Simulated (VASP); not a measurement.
A periodic (001) film of ZnS (zinc blende) under uniaxial in-plane strain, normal axis and ions relaxed with LDA. Gaps from mBJ in VASP (PAW), over mesh and path in the film cell's folded zone.

| strain (%) | gap (eV) |
|---|---|
| -1 | 3.881 |
| +1 | 3.867 |

### Question
Take the line through the two rows and predict the gap at +2 %.

### Answer
The slope is -0.007 eV per cent, which gives 3.874 + (-0.007)(+2) = 3.86 eV. The run gave 3.82 eV, -0.04 eV from the line. The two rows lie on opposite sides of a maximum: strain of either sign splits the degenerate valence-band top, and the gap falls under compression too (3.85 eV at -2 %). The line's small slope is therefore not the slope on either side.

Runs of the series that failed, ran out of time, didn't relax or are held back are left out.

The compound is ZnS in the zinc blende structure.
